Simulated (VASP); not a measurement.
# V in VASP: notebook

The runs below take V through single point, with PBE.

Program: VASP 6.6.1. These are calculated values, not measurements. Logs are shortened: lines on timing, memory, paths and dates and some standing lists are left out, and cuts for length are marked.

### 1 The cell of the first run

It takes space group Im-3m (No. 229, cubic). The conventional cell has a = 2.980 Å, b = 2.980 Å, c = 2.980 Å, α = 90.00°, β = 90.00°, γ = 90.00°. V (site symmetry m-3m) has 14 V at 2.58 to 2.98 Å within 3.4 Å.

### 2 Single point, PBE

INCAR reads:

```
SYSTEM = V
ALGO     = Normal         ! electronic algorithm
EDIFF    = 1E-6           ! SCF threshold, eV
ENCUT    = 520            ! plane-wave cutoff, eV
GGA      = PE             ! functional
ISIF     = 2              ! what is computed and relaxed
ISMEAR   = -1             ! smearing method
LASPH    = .True.         ! aspherical terms in the spheres
LCHARG   = .False.        ! write CHGCAR
LREAL    = .False.        ! projectors in reciprocal space
LWAVE    = .False.        ! write WAVECAR
NBANDS   = 20             ! bands
NELM     = 100            ! most SCF steps
PREC     = Accurate       ! precision mode
SIGMA    = 0.1            ! smearing width, eV
```

KPOINTS reads:

```
k-points
0
Gamma
  12 12 11
  0 0 0
```

POSCAR reads:

```
V
1.0
    2.9800000000      0.0000000000      0.0000000000
    0.0000000000      2.9800000000      0.0000000000
    0.0000000000      0.0000000000      2.9800000000
V
2
Direct
    0.0000000000      0.0000000000      0.0000000000
    0.5000000000      0.5000000000      0.5000000000
```

Potentials or basis: VASP PAW PBE potentials, release 64 (V_sv).

Command:

```console
$ cat potpaw_PBE.64/V_sv/POTCAR > POTCAR
$ mpirun -np 1 vasp_std > vasp.out
```

OUTCAR:

```text
SYSTEM = V
   EDIFF = 1E-6
   ENCUT = 520
   GGA = PE
   ISIF = 2
   ISMEAR = -1
   LASPH = .True.
   LREAL = .False.
   NELM = 100
   PREC = Accurate

 ion  position               nearest neighbor table
   1  0.000  0.000  0.000-   2 2.58   2 2.58   2 2.58   2 2.58   2 2.58   2 2.58   2 2.58   2 2.58

   2  0.500  0.500  0.500-   1 2.58   1 2.58   1 2.58   1 2.58   1 2.58   1 2.58   1 2.58   1 2.58

  LATTYP: Found a simple cubic cell.
 ALAT       =     2.9800000000

  Lattice vectors:

 A1 = (   2.9800000000,   0.0000000000,   0.0000000000)
 A2 = (   0.0000000000,   2.9800000000,   0.0000000000)
 A3 = (   0.0000000000,   0.0000000000,   2.9800000000)

Analysis of symmetry for initial positions (statically):
=====================================================================
 Subroutine PRICEL returns following result:

  LATTYP: Found a body centered cubic cell.
 ALAT       =     2.9800000000

  Lattice vectors:

 A1 = (   1.4900000000,   1.4900000000,  -1.4900000000)
 A2 = (  -1.4900000000,   1.4900000000,   1.4900000000)
 A3 = (   1.4900000000,  -1.4900000000,   1.4900000000)

   2 primitive cells build up your supercell.

 Routine SETGRP: Setting up the symmetry group for a
 simple cubic supercell.

 Subroutine GETGRP returns: Found 48 space group operations
 (whereof 48 operations were pure point group operations)
 out of a pool of 48 trial point group operations.

The static configuration has the point symmetry O_h .

Analysis of symmetry for dynamics (positions and initial velocities):
=====================================================================
 Subroutine PRICEL returns following result:

  LATTYP: Found a body centered cubic cell.
 ALAT       =     2.9800000000

  Lattice vectors:

 A1 = (   1.4900000000,   1.4900000000,  -1.4900000000)
 A2 = (  -1.4900000000,   1.4900000000,   1.4900000000)
 A3 = (   1.4900000000,  -1.4900000000,   1.4900000000)

   2 primitive cells build up your supercell.

 Routine SETGRP: Setting up the symmetry group for a
 simple cubic supercell.

 Subroutine GETGRP returns: Found 48 space group operations
 (whereof 48 operations were pure point group operations)
 out of a pool of 48 trial point group operations.

The dynamic configuration has the point symmetry O_h .

 Subroutine INISYM returns: Found 48 space group operations
 (whereof 48 operations are pure point group operations),
 and found     2 'primitive' translations

----------------------------------------------------------------------------------------

                                     Primitive cell

  volume of cell :      13.2318

  direct lattice vectors                    reciprocal lattice vectors
     1.490000000  1.490000000 -1.490000000     0.335570470  0.335570470  0.000000000
    -1.490000000  1.490000000  1.490000000    -0.000000000  0.335570470  0.335570470
     1.490000000 -1.490000000  1.490000000     0.335570470  0.000000000  0.335570470

  length of vectors
     2.580755703  2.580755703  2.580755703     0.474568310  0.474568310  0.474568310

  position of ions in fractional coordinates (direct lattice)
     0.000000000  0.000000000  0.000000000

  ion indices of the primitive-cell ions
   primitive index   ion index
                 1           1

----------------------------------------------------------------------------------------

 KPOINTS: k-points

Automatic generation of k-mesh.
 Grid dimensions read from file:
 generate k-points for:   12   12   11

 Generating k-lattice:

  Cartesian coordinates                     Fractional coordinates (reciprocal lattice)
     0.027964206  0.000000000  0.000000000     0.083333333  0.000000000  0.000000000
     0.000000000  0.027964206  0.000000000     0.000000000  0.083333333  0.000000000
     0.000000000  0.000000000  0.030506406     0.000000000  0.000000000  0.090909091

  Length of vectors
     0.027964206  0.027964206  0.030506406

  Shift w.r.t. Gamma in fractional coordinates (k-lattice)
     0.000000000  0.000000000  0.000000000

 -----------------------------------------------------------------------------
|                                                                             |
|           W    W    AA    RRRRR   N    N  II  N    N   GGGG   !!!           |
|           W    W   A  A   R    R  NN   N  II  NN   N  G    G  !!!           |
|           W    W  A    A  R    R  N N  N  II  N N  N  G       !!!           |
|           W WW W  AAAAAA  RRRRR   N  N N  II  N  N N  G  GGG   !            |
|           WW  WW  A    A  R   R   N   NN  II  N   NN  G    G                |
|           W    W  A    A  R    R  N    N  II  N    N   GGGG   !!!           |
|                                                                             |
|     Your reciprocal lattice and k-lattice belong to different lattice       |
|     classes:                                                                |
|                                                                             |
|        The reciprocal lattice is simple cubic,                              |
|        whereas your k-lattice is simple tetragonal.                         |
|                                                                             |
|     Results are often still useful ...                                      |
|                                                                             |
 -----------------------------------------------------------------------------

 WARNING: IBZKPT: internal override: KBLOWUP is changed to .FALSE.
      ... skipping the blow-up phase ...

 Subroutine IBZKPT returns following result:
 ===========================================

 Found    168 irreducible k-points:

 Following reciprocal coordinates:
            Coordinates               Weight
  0.000000  0.000000  0.000000      1.000000
  0.083333  0.000000  0.000000      4.000000
  0.166667  0.000000  0.000000      4.000000
  0.250000  0.000000  0.000000      4.000000
  0.333333  0.000000  0.000000      4.000000
  0.416667  0.000000  0.000000      4.000000
[... 16 lines left out ...]
  0.333333  0.333333  0.000000      4.000000
  0.416667  0.333333  0.000000      8.000000
 [... further k-points ...]
   k-points           NKPTS =    168   k-points in BZ     NKDIM =    168   number of bands    NBANDS=     20
   number of dos      NEDOS =    301   number of ions     NIONS =      2
   total plane-waves  NPLWV =  13824
   dimension x,y,z NGX =    24 NGY =   24 NGZ =   24
   dimension x,y,z NGXF=    48 NGYF=   48 NGZF=   48
   ions per type =               2
   NGX,Y,Z   is equivalent  to a cutoff of  13.39, 13.39, 13.39 a.u.
   NGXF,Y,Z  is equivalent  to a cutoff of  26.78, 26.78, 26.78 a.u.
 SYSTEM =  V
   PREC   = accura    normal or accurate (medium, high low for compatibility)
   ISTART =      0    job   : 0-new  1-cont  2-samecut
   ICHARG =      2    charge: 1-file 2-atom 10-const
   ISPIN  =      1    spin polarized calculation?
   LNONCOLLINEAR =      F non collinear calculations
   LSORBIT =      F    spin-orbit coupling
   LASPH  =      T    aspherical Exc in radial PAW
   ENCUT  =  520.0 eV  38.22 Ry    6.18 a.u.   5.54  5.54  5.54*2*pi/ulx,y,z
   NELM   =    100;   NELMIN=  2; NELMDL= -5     # of ELM steps
   EDIFF  = 0.1E-05   stopping-criterion for ELM
   LREAL  =      F    real-space projection
   EDIFFG = 0.1E-04   stopping-criterion for IOM
   NSW    =      0    number of steps for IOM
   IBRION =     -1    ionic relax: 0-MD 1-quasi-New 2-CG
   NFREE  =      0    steps in history (QN), initial steepest desc. (CG)
   ISIF   =      2    stress and relaxation
   ISYM   =      2    0-nonsym 1-usesym 2-fastsym
   POTIM  = 0.5000    time-step for ionic-motion
   TEBEG  =    0.0;   TEEND  =   0.0 temperature during run
   PSTRESS=    0.0 pullay stress
   NELECT =      26.0000    total number of electrons
   NUPDOWN=      -1.0000    fix difference up-down
   EMIN   =  10.00;   EMAX   =-10.00  energy-range for DOS
   EFERMI =   0.00;   METHOD = LEGACY
   ISMEAR =    -1;   SIGMA  =   0.10  broadening in eV -4-tet -1-fermi 0-gaus
   EFERMI_NEDOS =   21; number of points for ismear=-14 and -15
   IALGO  =     38    algorithm
   IMIX   =      4    mixing-type and parameters
     AMIX     =   0.40;   BMIX     =  1.00
     AMIX_MAG =   1.60;   BMIX_MAG =  1.00
  volume/ion in A,a.u.               =      13.23        89.29
  Fermi-wavevector in a.u.,A,eV,Ry     =   1.627483  3.075496 36.037745  2.648700
  Thomas-Fermi vector in A             =   2.720270
   LORBIT       =      0    0 simple, 1 ext, 2 COOP (PROOUT), +10 PAW based schemes
   GGA     = PE    functional components
[... 5 lines left out ...]
 non-spin polarized calculation
  energy-cutoff  :      520.00
  volume of cell :       26.46
 maximum number of plane-waves:       739
 NGX is ok and might be reduce to    24
   NGX = 11   NGY = 11   NGZ = 11

 number of electron      25.9999996 magnetization

 Free energy of the ion-electron system (eV)
  ---------------------------------------------------
  ext. energy  EPLUGINS =         0.00000000
  ---------------------------------------------------
  free energy    TOTEN  =       -18.03585749 eV

  energy without entropy =      -17.92484726  energy(sigma->0) =      -17.98035238

 E-fermi :   9.9530     XC(G=0): -13.0009

 val. band max:        9.9478797551   @ k =   0.5000   0.1667   0.0909
 cond. band min:       9.9594837778   @ k =   0.5000   0.1667   0.0000
 fundamental gap:      0.0116040227
 Fermi energy:         9.9530151078

 k-point     1 :       0.0000    0.0000    0.0000
  band No.  band energies     occupation
      1     -53.7615      2.00000
      2     -53.4038      2.00000
      3     -27.6805      2.00000
      4     -27.6805      2.00000
      5     -27.6805      2.00000
      6     -27.0329      2.00000
[... 12 lines left out ...]
     19      13.7434      0.00000
     20      20.3056      0.00000

 k-point     2 :       0.0833    0.0000    0.0000
  band No.  band energies     occupation
      1     -53.7544      2.00000
      2     -53.4088      2.00000
      3     -27.6815      2.00000
      4     -27.6688      2.00000
      5     -27.6688      2.00000
      6     -27.0565      2.00000
[... 12 lines left out ...]
     19      13.6776      0.00000
     20      19.7030      0.00000
[... 465 lines left out ...]
      3     -27.9093      2.00000
      4     -27.7543      2.00000
      5     -27.4185      2.00000
      6     -27.2561      2.00000
[... 12 lines left out ...]
     19      14.0436      0.00000
     20      15.5586      0.00000

 k-point    24 :       0.4167    0.3333    0.0000
  band No.  band energies     occupation
      1     -53.5782      2.00000
      2     -53.5316      2.00000
      3     -27.9259      2.00000
      4     -27.8461      2.00000
      5     -27.3765      2.00000
      6     -27.2923      2.00000
[... 12 lines left out ...]
     19      13.9960      0.00000
     20      14.5400      0.00000

 [... further k-points ...]

------------------------ aborting loop because EDIFF is reached ----------------------------------------

  FORCE on cell =-STRESS in cart. coord.  units (eV):
  Direction    XX          YY          ZZ          XY          YZ          ZX
  --------------------------------------------------------------------------------------
  -------------------------------------------------------------------------------------
  Total        0.6188502      0.6188502      0.6188502      0.0000000      0.0000000     -0.0000000
  in kB       37.4668624     37.4668624     37.4668624      0.0000000      0.0000000     -0.0000000
  external PRESSURE =      37.4668624 kB  Pullay stress =       0.0000000 kB

 VOLUME and BASIS-vectors are now :
 -----------------------------------------------------------------------------
  energy-cutoff  :      520.00
  volume of cell :       26.46
      direct lattice vectors                 reciprocal lattice vectors
     2.980000000  0.000000000  0.000000000     0.335570470  0.000000000  0.000000000
     0.000000000  2.980000000  0.000000000     0.000000000  0.335570470  0.000000000
     0.000000000  0.000000000  2.980000000     0.000000000  0.000000000  0.335570470

 POSITION                                       TOTAL-FORCE (eV/Angst)
 -----------------------------------------------------------------------------------
      0.00000      0.00000      0.00000         0.000000      0.000000      0.000000
      1.49000      1.49000      1.49000        -0.000000     -0.000000     -0.000000
 -----------------------------------------------------------------------------------
    total drift:                                0.000000      0.000000     -0.000000

  FREE ENERGIE OF THE ION-ELECTRON SYSTEM (eV)
  ---------------------------------------------------
  free  energy   TOTEN  =       -18.0358574942 eV

  energy  without entropy=      -17.9248472560  energy(sigma->0) =      -17.98035238
```

Wall time 29 s (1 thread of Intel Xeon Platinum 8559C (Emerald Rapids), shared host); peak memory 0.18 GiB.

Results:

```
Free energy            : -18.0359 eV
Pressure               : 3.7 GPa
Band gap on the k mesh : zero (bands 13 and 14 overlap by 2.69 eV)
```

Levels at points of the mesh, in eV from the Fermi level:
| k point | band 10 | band 11 | band 12 | band 13 | band 14 | band 15 | band 16 | band 17 |
| --- | --- | --- | --- | --- | --- | --- | --- | --- |
| (0.00, 0.00, 0.00) | -3.09 | -3.09 | 0.40 | 0.40 | 0.40 | 2.45 | 2.45 | 3.79 |
| (0.50, 0.00, 0.00) | -2.93 | -0.61 | -0.61 | 0.84 | 0.84 | 0.84 | 0.84 | 1.99 |
| (0.50, 0.50, 0.00) | -3.25 | -1.18 | -1.18 | 1.68 | 1.68 | 2.46 | 2.46 | 2.83 |

Caveat: the pressure is far from zero, so the cell isn’t at rest at this level.

### 3 Single point, PBE

This run uses another cell than the first one, of 13.40 Å³/atom.

INCAR reads:

```
SYSTEM = V
PREC = Accurate
ENCUT = 520
EDIFF = 1E-7
ISMEAR = -1
SIGMA = 0.1
LREAL = .False.
LASPH = .True.
NELM = 60
ALGO = Normal
ISIF = 2
LWAVE = .False.
LCHARG = .False.
GGA = PE
NBANDS = 20
```

KPOINTS reads:

```
regular mesh
0
Gamma
  12 12 11
  0 0 0
```

POSCAR, as its differences from that of step 2:

```diff
@@ -4,3 +4,3 @@
     0.0000000000      2.9800000000      0.0000000000
-    0.0000000000      0.0000000000      2.9800000000
+    0.0000000000      0.0000000000      3.0181890551
 V
```

Potentials or basis: VASP PAW PBE potentials, release 64 (V_sv).

Command:

```console
$ cat potpaw_PBE.64/V_sv/POTCAR > POTCAR
$ mpirun -np 1 vasp_std > vasp.out
```

Run time: 38 s. Hardware: 1 thread of Intel Xeon Platinum 8559C (Emerald Rapids), shared host; peak memory 0.18 GiB.

It converged, with:

- Free energy: -18.0401 eV
- Pressure: 1.3 GPa
- Band gap on the k mesh: zero (bands 13 and 14 overlap by 2.68 eV)

Stress tensor (GPa, compression positive):
```
1.89 0.00 0.00
0.00 1.89 0.00
0.00 0.00 0.21
```

Levels at points of the mesh, in eV from the Fermi level:
```
           k point  band 10  band 11  band 12  band 13  band 14  band 15  band 16  band 17
(0.00, 0.00, 0.00)    -3.05    -3.02     0.36     0.36     0.46     2.36     2.47     3.71
(0.50, 0.00, 0.00)    -2.90    -0.58    -0.58     0.77     0.77     0.85     0.85     1.94
(0.50, 0.50, 0.00)    -3.22    -1.24    -1.24     1.71     1.71     2.50     2.50     2.82
```
